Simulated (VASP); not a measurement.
OSZICAR of a VASP run on Se (trig):

**OSZICAR**
```
       N       E                     dE             d eps       ncg     rms          rms(c)
DAV:   1     0.107471171325E+03    0.10747E+03   -0.62086E+03   364   0.104E+03
DAV:   2     0.187162756622E+01   -0.10560E+03   -0.10164E+03   546   0.163E+02
DAV:   3    -0.977652272389E+01   -0.11648E+02   -0.11591E+02   439   0.646E+01
DAV:   4    -0.995252500440E+01   -0.17600E+00   -0.17583E+00   414   0.958E+00
DAV:   5    -0.995479110662E+01   -0.22661E-02   -0.22658E-02   464   0.108E+00    0.618E+00
DAV:   6    -0.986586855871E+01    0.88923E-01   -0.53142E-02   414   0.161E+00    0.377E+00
DAV:   7    -0.982695313248E+01    0.38915E-01   -0.11496E-01   404   0.232E+00    0.226E-01
DAV:   8    -0.982594344478E+01    0.10097E-02   -0.99610E-03   369   0.702E-01    0.108E-01
DAV:   9    -0.982566257701E+01    0.28087E-03   -0.78822E-04   394   0.217E-01    0.313E-02
DAV:  10    -0.982555468753E+01    0.10789E-03   -0.24273E-04   369   0.119E-01    0.125E-02
DAV:  11    -0.982554489545E+01    0.97921E-05   -0.21378E-05   424   0.351E-02    0.466E-03
DAV:  12    -0.982554443498E+01    0.46047E-06   -0.23942E-06   374   0.132E-02    0.101E-03
DAV:  13    -0.982554450274E+01   -0.67767E-07   -0.15287E-07   317   0.308E-03
   1 F= -.98255445E+01 E0= -.98255445E+01  d E =-.982554E+01
       N       E                     dE             d eps       ncg     rms          rms(c)
DAV:   1    -0.983136657893E+01   -0.58221E-02   -0.84547E-01   364   0.540E+00    0.586E-01
DAV:   2    -0.983473468537E+01   -0.33681E-02   -0.38630E-02   384   0.126E+00    0.125E-01
DAV:   3    -0.983443986092E+01    0.29482E-03   -0.67070E-04   454   0.189E-01    0.768E-02
DAV:   4    -0.983439055925E+01    0.49302E-04   -0.57156E-04   404   0.145E-01    0.268E-02
DAV:   5    -0.983438587444E+01    0.46848E-05   -0.77561E-05   374   0.638E-02    0.140E-02
DAV:   6    -0.983438674165E+01   -0.86721E-06   -0.62307E-06   459   0.179E-02    0.386E-03
DAV:   7    -0.983438628173E+01    0.45992E-06   -0.80730E-07   374   0.697E-03    0.119E-03
DAV:   8    -0.983438620519E+01    0.76538E-07   -0.10842E-07   277   0.272E-03
   2 F= -.98343862E+01 E0= -.98343862E+01  d E =-.884170E-02
       N       E                     dE             d eps       ncg     rms          rms(c)
DAV:   1    -0.983438841142E+01   -0.21297E-05   -0.27741E-04   374   0.980E-02    0.102E-02
DAV:   2    -0.983438982898E+01   -0.14176E-05   -0.12762E-05   409   0.227E-02    0.232E-03
DAV:   3    -0.983438994391E+01   -0.11493E-06   -0.21390E-07   340   0.350E-03    0.139E-03
DAV:   4    -0.983439018408E+01   -0.24016E-06   -0.25074E-07   294   0.315E-03    0.470E-04
DAV:   5    -0.983439021162E+01   -0.27544E-07   -0.58527E-08   262   0.178E-03
   3 F= -.98343902E+01 E0= -.98343902E+01  d E =-.884571E-02
       N       E                     dE             d eps       ncg     rms          rms(c)
DAV:   1    -0.983452613073E+01   -0.13595E-03   -0.39891E-03   374   0.368E-01    0.415E-02
DAV:   2    -0.983447896979E+01    0.47161E-04   -0.13123E-04   434   0.750E-02    0.195E-02
DAV:   3    -0.983446400140E+01    0.14968E-04   -0.52530E-05   444   0.423E-02    0.773E-03
DAV:   4    -0.983446288273E+01    0.11187E-05   -0.56336E-06   374   0.150E-02    0.318E-03
DAV:   5    -0.983446227304E+01    0.60969E-06   -0.69447E-07   394   0.547E-03    0.904E-04
DAV:   6    -0.983446211053E+01    0.16251E-06   -0.11182E-07   277   0.240E-03    0.449E-04
DAV:   7    -0.983446204962E+01    0.60917E-07   -0.51642E-08   287   0.173E-03
   4 F= -.98344620E+01 E0= -.98344620E+01  d E =-.718380E-04
       N       E                     dE             d eps       ncg     rms          rms(c)
DAV:   1    -0.983458184833E+01   -0.11974E-03   -0.55594E-03   364   0.434E-01    0.488E-02
DAV:   2    -0.983451627320E+01    0.65575E-04   -0.18250E-04   429   0.885E-02    0.230E-02
DAV:   3    -0.983449538768E+01    0.20886E-04   -0.73010E-05   439   0.499E-02    0.916E-03
DAV:   4    -0.983449383617E+01    0.15515E-05   -0.78217E-06   379   0.177E-02    0.374E-03
DAV:   5    -0.983449300772E+01    0.82845E-06   -0.95616E-07   392   0.644E-03    0.107E-03
DAV:   6    -0.983449279480E+01    0.21292E-06   -0.15841E-07   290   0.285E-03    0.528E-04
DAV:   7    -0.983449272042E+01    0.74382E-07   -0.71261E-08   272   0.204E-03
   5 F= -.98344927E+01 E0= -.98344927E+01  d E =-.102509E-03
```

Task: Which electronic solver shows in the log?

Result: It is blocked Davidson (ALGO = Normal, or the opening steps of other solvers). The INCAR had ALGO = Normal.

Task: Can the final energy be trusted as converged?

Result: Self-consistency was reached. It stopped with EDIFF = 1E-7, NELM = 100, NSW = 30 and EDIFFG = -0.01 after 5 ionic steps (RPBE GGA, plane waves, VASP's PBE PAW potentials (set 64)). Without a dispersion term in the relaxation, distances and binding between the weakly bound layers, chains or molecules are unreliable, and so is what depends on them.

The compound is Se in the trig structure. This cell is one point of a volume scan, at 1.03 of the reference volume. The chains stand much further apart than in real trigonal selenium (a = 6.59 Å here), so the energy is that of nearly separate chains, not of the real crystal. Symmetry was kept, so distortions that lower it aren't found.
